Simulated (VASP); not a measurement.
# TlFeGe2 (C2/m) in VASP: notebook

The runs below take TlFeGe2 through single point, with r2SCAN.

All numbers are computed with VASP 6.6.1; they aren't measurements. Logs are shortened: lines on timing, memory, paths and dates and some standing lists are left out, and cuts for length are marked.

### Step 1. The crystal as given

It takes space group C2/m (No. 12, monoclinic). Conventional cell: a = 11.267 Å, b = 5.166 Å, c = 6.691 Å, α = 90.00°, β = 118.16°, γ = 90.00°. Ge (site symmetry m) has 2 Fe at 2.21 Å as nearest neighbours. Ge (site symmetry m) has 2 Fe at 2.22 Å as nearest neighbours. Around Tl (site symmetry m) lie 6 Ge at 3.04 to 3.31 Å and 1 Tl at 3.48 Å. Around Fe (site symmetry 2) lie 4 Ge at 2.21 to 2.22 Å.

The cell was built by a generator and needn't be a form met in nature.

### Step 2. Single point, r2SCAN

POSCAR

```
TlFeGe2
1.0
    0.0000000000      5.1661290000      0.0000000000
    5.6333390000     -2.5830640000      0.0000000000
    3.1582460000      0.0000000000     -5.8987590000
Ge Tl Fe
4 2 2
Direct
    0.5357000000      0.0714000000      0.7101000000
    0.4643000000      0.9286000000      0.2899000000
    0.1783000000      0.3566000000      0.9093000000
    0.8217000000      0.6434000000      0.0907000000
    0.1752000000      0.3504000000      0.3686000000
    0.8248000000      0.6496000000      0.6314000000
    0.2493000000      0.0000000000      0.0000000000
    0.7507000000      0.0000000000      0.0000000000
```

INCAR.step1

```
SYSTEM = TlFeGe2
  PREC = Accurate
  ENCUT = 520
  ISMEAR = -1
  SIGMA = 0.1
  LREAL = .False.
  LASPH = .True.
  NELM = 80
  NBANDS = 59
  GGA = PE
  ALGO = Normal
  EDIFF = 1E-4
  LWAVE = .True.
  LCHARG = .False.
```

INCAR.step2

```
SYSTEM = TlFeGe2
  PREC = Accurate
  ENCUT = 520
  EDIFF = 1E-7
  ISMEAR = -1
  SIGMA = 0.1
  LREAL = .False.
  LASPH = .True.
  NELM = 80
  ALGO = Normal
  ISIF = 2
  LWAVE = .False.
  LCHARG = .False.
  METAGGA = R2SCAN
  LMIXTAU = .True.
  NBANDS = 59
  ISTART = 1
```

KPOINTS

```
Automatic mesh
0
Gamma
  4 4 3
  0 0 0
```

Potentials or basis: VASP PAW PBE potentials, release 64 (Ge_d, Tl_d, Fe).

The run is started by

```bash
> cat potpaw_PBE.64/Ge_d/POTCAR potpaw_PBE.64/Tl_d/POTCAR potpaw_PBE.64/Fe/POTCAR > POTCAR
> cp INCAR.step1 INCAR
> mpirun -np 1 vasp_std > vasp.out
> cp INCAR.step2 INCAR
> mpirun -np 1 vasp_std > vasp.out
```

OUTCAR:

```text
SYSTEM = TlFeGe2
   PREC = Accurate
   ENCUT = 520
   EDIFF = 1E-7
   ISMEAR = -1
   LREAL = .False.
   LASPH = .True.
   NELM = 80
   ISIF = 2
   METAGGA = R2SCAN
   ISTART = 1

 ion  position               nearest neighbor table
   1  0.536  0.071  0.710-   8 2.21   7 2.21   6 3.04   5 3.31   5 3.31
   2  0.464  0.929  0.290-   7 2.21   8 2.21   5 3.04   6 3.31   6 3.31
   3  0.178  0.357  0.909-   7 2.22   8 2.22   5 3.06   6 3.16   6 3.16
   4  0.822  0.643  0.091-   8 2.22   7 2.22   6 3.06   5 3.16   5 3.16
   5  0.175  0.350  0.369-   2 3.04   3 3.06   4 3.16   4 3.16   1 3.31   1 3.31   6 3.48   7 3.55
                             8 3.55   6 3.92   6 3.92
   6  0.825  0.650  0.631-   1 3.04   4 3.06   3 3.16   3 3.16   2 3.31   2 3.31   5 3.48   8 3.55
                             7 3.55   5 3.92   5 3.92
   7  0.249  0.000  0.000-   2 2.21   1 2.21   3 2.22   4 2.22   8 2.58   8 2.59   5 3.55   6 3.55

   8  0.751  0.000  0.000-   1 2.21   2 2.21   4 2.22   3 2.22   7 2.58   7 2.59   6 3.55   5 3.55

  LATTYP: Found a base centered monoclinic cell.
 ALAT       =    11.2666780000
 B/A-ratio  =     0.4585316985
 C/A-ratio  =     0.5938777590
 COS(beta)  =    -0.4720119689

  Lattice vectors:

 A1 = (  -5.6333390000,  -2.5830650000,   0.0000000000)
 A2 = (  -5.6333390000,   2.5830640000,   0.0000000000)
 A3 = (   3.1582460000,   0.0000000000,  -5.8987590000)

Analysis of symmetry for initial positions (statically):
=====================================================================
 Subroutine PRICEL returns:
 Original cell was already a primitive cell.

 Routine SETGRP: Setting up the symmetry group for a
 base centered monoclinic supercell.

 Subroutine GETGRP returns: Found  4 space group operations
 (whereof  4 operations were pure point group operations)
 out of a pool of  4 trial point group operations.

The static configuration has the point symmetry C_2h.

Analysis of symmetry for dynamics (positions and initial velocities):
=====================================================================
 Subroutine PRICEL returns:
 Original cell was already a primitive cell.

 Routine SETGRP: Setting up the symmetry group for a
 base centered monoclinic supercell.

 Subroutine GETGRP returns: Found  4 space group operations
 (whereof  4 operations were pure point group operations)
 out of a pool of  4 trial point group operations.

The dynamic configuration has the point symmetry C_2h.

 Subroutine INISYM returns: Found  4 space group operations
 (whereof  4 operations are pure point group operations),
 and found     1 'primitive' translations

----------------------------------------------------------------------------------------

                                     Primitive cell

  volume of cell :     171.6690

  direct lattice vectors                    reciprocal lattice vectors
     0.000000000  5.166129000  0.000000000     0.088757290  0.193568531  0.047521412
     5.633339000 -2.583064000  0.000000000     0.177514614  0.000000000  0.095042842
     3.158246000  0.000000000 -5.898759000     0.000000000  0.000000000 -0.169527184

  length of vectors
     5.166129000  6.197316187  6.691029483     0.218185511  0.201356848  0.169527184

  position of ions in fractional coordinates (direct lattice)
     0.535700000  0.071400000  0.710100000
     0.464300000  0.928600000  0.289900000
     0.178300000  0.356600000  0.909300000
     0.821700000  0.643400000  0.090700000
     0.175200000  0.350400000  0.368600000
     0.824800000  0.649600000  0.631400000
     0.249300000  0.000000000  0.000000000
     0.750700000  0.000000000  0.000000000

  ion indices of the primitive-cell ions
   primitive index   ion index
                 1           1
                 2           2
                 3           3
                 4           4
                 5           5
                 6           6
                 7           7
                 8           8

----------------------------------------------------------------------------------------

 KPOINTS: Automatic mesh

Automatic generation of k-mesh.
 Grid dimensions read from file:
 generate k-points for:    4    4    3

 Generating k-lattice:

  Cartesian coordinates                     Fractional coordinates (reciprocal lattice)
     0.022189322  0.048392133  0.011880353     0.250000000  0.000000000  0.000000000
     0.044378654  0.000000000  0.023760711     0.000000000  0.250000000  0.000000000
     0.000000000  0.000000000 -0.056509061     0.000000000  0.000000000  0.333333333

  Length of vectors
     0.054546378  0.050339212  0.056509061

  Shift w.r.t. Gamma in fractional coordinates (k-lattice)
     0.000000000  0.000000000  0.000000000

 Subroutine IBZKPT returns following result:
 ===========================================

 Found     17 irreducible k-points:

 Following reciprocal coordinates:
            Coordinates               Weight
  0.000000  0.000000  0.000000      1.000000
  0.250000 -0.000000  0.000000      4.000000
  0.500000 -0.000000  0.000000      2.000000
  0.000000  0.250000  0.000000      2.000000
  0.250000  0.250000  0.000000      4.000000
  0.500000  0.250000  0.000000      2.000000
[... 9 lines left out ...]
  0.250000  0.500000  0.333333      4.000000
  0.000000 -0.250000  0.333333      2.000000
   k-points           NKPTS =     17   k-points in BZ     NKDIM =     17   number of bands    NBANDS=     59
   number of dos      NEDOS =    301   number of ions     NIONS =      8
   total plane-waves  NPLWV =  96000
   dimension x,y,z NGX =    40 NGY =   48 NGZ =   50
   dimension x,y,z NGXF=    80 NGYF=   96 NGZF=  100
   ions per type =               4   2   2
   NGX,Y,Z   is equivalent  to a cutoff of  12.87, 12.88, 12.42 a.u.
   NGXF,Y,Z  is equivalent  to a cutoff of  25.74, 25.75, 24.85 a.u.
 SYSTEM =  TlFeGe2
   PREC   = accura    normal or accurate (medium, high low for compatibility)
   ISTART =      1    job   : 0-new  1-cont  2-samecut
   ICHARG =      0    charge: 1-file 2-atom 10-const
   ISPIN  =      1    spin polarized calculation?
   LNONCOLLINEAR =      F non collinear calculations
   LSORBIT =      F    spin-orbit coupling
   LASPH  =      T    aspherical Exc in radial PAW
   ENCUT  =  520.0 eV  38.22 Ry    6.18 a.u.   9.61 11.52 12.44*2*pi/ulx,y,z
   NELM   =     80;   NELMIN=  2; NELMDL=  0     # of ELM steps
   EDIFF  = 0.1E-06   stopping-criterion for ELM
   LREAL  =      F    real-space projection
   EDIFFG = 0.1E-05   stopping-criterion for IOM
   NSW    =      0    number of steps for IOM
   IBRION =     -1    ionic relax: 0-MD 1-quasi-New 2-CG
   NFREE  =      0    steps in history (QN), initial steepest desc. (CG)
   ISIF   =      2    stress and relaxation
   ISYM   =      2    0-nonsym 1-usesym 2-fastsym
   POTIM  = 0.5000    time-step for ionic-motion
   TEBEG  =    0.0;   TEEND  =   0.0 temperature during run
   PSTRESS=    0.0 pullay stress
   NELECT =      98.0000    total number of electrons
   NUPDOWN=      -1.0000    fix difference up-down
   EMIN   =  10.00;   EMAX   =-10.00  energy-range for DOS
   EFERMI =   0.00;   METHOD = LEGACY
   ISMEAR =    -1;   SIGMA  =   0.10  broadening in eV -4-tet -1-fermi 0-gaus
   EFERMI_NEDOS =   21; number of points for ismear=-14 and -15
   IALGO  =     38    algorithm
   IMIX   =      4    mixing-type and parameters
     AMIX     =   0.40;   BMIX     =  1.00
     AMIX_MAG =   1.60;   BMIX_MAG =  1.00
  volume/ion in A,a.u.               =      21.46       144.81
  Fermi-wavevector in a.u.,A,eV,Ry     =   1.358062  2.566365 25.093665  1.844332
  Thomas-Fermi vector in A             =   2.484927
   LORBIT       =      0    0 simple, 1 ext, 2 COOP (PROOUT), +10 PAW based schemes
   METAGGA = R2SCAN    functional components
   LHFCALC =     F    Hartree Fock is set to
   AEXX    =    0.0000 exact exchange contribution
   IVDW    =     0    specifies the selected vdW correction
   LEPSILON=     F    determine dielectric tensor
   LRPA    =     F    only Hartree local field effects (RPA)
 non-spin polarized calculation
  energy-cutoff  :      520.00
  volume of cell :      171.67
 maximum number of plane-waves:      4643
 NGX is ok and might be reduce to    40
   NGX = 19   NGY = 23   NGZ = 25

 number of electron      97.9999986 magnetization

 Free energy of the ion-electron system (eV)
  ---------------------------------------------------
  ext. energy  EPLUGINS =         0.00000000
  ---------------------------------------------------
  free energy    TOTEN  =      -185.21611507 eV

  energy without entropy =     -185.04030603  energy(sigma->0) =     -185.12821055

 E-fermi :   4.9761     XC(G=0): -11.3020

 val. band max:        4.9502369094   @ k =   0.5000  -0.0000   0.0000
 cond. band min:       5.0175000123   @ k =   0.0000  -0.2500   0.3333
 fundamental gap:      0.0672631029
 Fermi energy:         4.9760762761

 k-point     1 :       0.0000    0.0000    0.0000
  band No.  band energies     occupation
      1     -19.8544      2.00000
      2     -19.8523      2.00000
      3     -19.8113      2.00000
      4     -19.8069      2.00000
      5     -19.8061      2.00000
      6     -19.8046      2.00000
[... 51 lines left out ...]
     58       9.6881      0.00000
     59      10.1038      0.00000

 k-point     2 :       0.2500   -0.0000    0.0000
  band No.  band energies     occupation
      1     -19.8543      2.00000
      2     -19.8523      2.00000
      3     -19.8114      2.00000
      4     -19.8068      2.00000
      5     -19.8060      2.00000
      6     -19.8047      2.00000
[... 51 lines left out ...]
     58       9.2955      0.00000
     59       9.6306      0.00000

 k-point     3 :       0.5000   -0.0000    0.0000
  band No.  band energies     occupation
      1     -19.8543      2.00000
      2     -19.8523      2.00000
      3     -19.8115      2.00000
      4     -19.8066      2.00000
      5     -19.8059      2.00000
      6     -19.8047      2.00000
[... 804 lines left out ...]
      5     -19.8052      2.00000
      6     -19.8040      2.00000
[... 51 lines left out ...]
     58       8.8007      0.00000
     59       9.5681      0.00000

 k-point    17 :       0.0000   -0.2500    0.3333
  band No.  band energies     occupation
      1     -19.8557      2.00000
      2     -19.8510      2.00000
      3     -19.8135      2.00000
      4     -19.8066      2.00000
      5     -19.8051      2.00000
      6     -19.8038      2.00000
[... 51 lines left out ...]
     58       8.6184      0.00000
     59       9.1952      0.00000

------------------------ aborting loop because EDIFF is reached ----------------------------------------

  FORCE on cell =-STRESS in cart. coord.  units (eV):
  Direction    XX          YY          ZZ          XY          YZ          ZX
  --------------------------------------------------------------------------------------
  -------------------------------------------------------------------------------------
  Total        4.3379020      6.2690985      2.1593669      0.0000004      0.0000001      0.2823858
  in kB       40.4854088     58.5091639     20.1532569      0.0000037      0.0000012      2.6354921
  external PRESSURE =      39.7159432 kB  Pullay stress =       0.0000000 kB

 VOLUME and BASIS-vectors are now :
 -----------------------------------------------------------------------------
  energy-cutoff  :      520.00
  volume of cell :      171.67
      direct lattice vectors                 reciprocal lattice vectors
     0.000000000  5.166129000  0.000000000     0.088757290  0.193568531  0.047521412
     5.633339000 -2.583064000  0.000000000     0.177514614  0.000000000  0.095042842
     3.158246000  0.000000000 -5.898759000     0.000000000  0.000000000 -0.169527184

 POSITION                                       TOTAL-FORCE (eV/Angst)
 -----------------------------------------------------------------------------------
      2.64489      2.58306     -4.18871        -0.877371     -0.000000      1.049572
      6.14669      0.00000     -1.71005         0.877371      0.000000     -1.049572
      4.88064      0.00000     -5.36374         0.652157      0.000000      0.272442
      3.91094      2.58306     -0.53502        -0.652157     -0.000000     -0.272442
      3.13805      0.00000     -2.17428        -0.201601     -0.000000     -0.097176
      5.65353      2.58306     -3.72448         0.201601      0.000000      0.097176
      0.00000      1.28792      0.00000         0.000000     -0.322698      0.000000
      0.00000      3.87821      0.00000         0.000000      0.322698      0.000000
 -----------------------------------------------------------------------------------
    total drift:                                0.000000      0.000000     -0.000000

  FREE ENERGIE OF THE ION-ELECTRON SYSTEM (eV)
  ---------------------------------------------------
  free  energy   TOTEN  =      -185.2161150687 eV

  energy  without entropy=     -185.0403060296  energy(sigma->0) =     -185.12821055
```

Run time: 9.6 min. Hardware: 1 thread of Intel Xeon Platinum 8488C (Sapphire Rapids), shared host; peak memory 0.43 GiB.

Results:

* Free energy: -185.2161 eV
* Pressure: 4.0 GPa
* Largest force: 1.368 eV/Å
* Band gap on the k mesh: none (metal or under the smearing width)

Forces on the atoms (eV/Å):
```
Ge  -0.877  0.000  1.050
Ge   0.877  0.000 -1.050
Ge   0.652  0.000  0.272
Ge  -0.652  0.000 -0.272
Tl  -0.202  0.000 -0.097
Tl   0.202  0.000  0.097
Fe   0.000 -0.323  0.000
Fe   0.000  0.323  0.000
```

Stress tensor (GPa, compression positive):
```
4.05 0.00 0.26
0.00 5.85 0.00
0.26 0.00 2.02
```

Levels at points of the mesh, in eV from the Fermi level:
```csv
k point,band 45,band 46,band 47,band 48,band 49,band 50,band 51,band 52,band 53,band 54
"(0.00, 0.00, 0.00)",-1.19,-0.86,-0.69,-0.54,-0.33,0.18,0.47,0.58,0.89,1.40
"(0.50, 0.00, 0.00)",-1.12,-0.97,-0.95,-0.77,-0.62,-0.03,0.45,1.47,2.51,2.51
"(0.00, 0.50, 0.00)",-0.53,-0.43,-0.29,0.32,0.51,0.99,1.00,1.05,1.22,1.50
```

Caveat: the PAW data sets were made with another functional, which shifts forces and pressure a little.

[end of part 1 of 2]
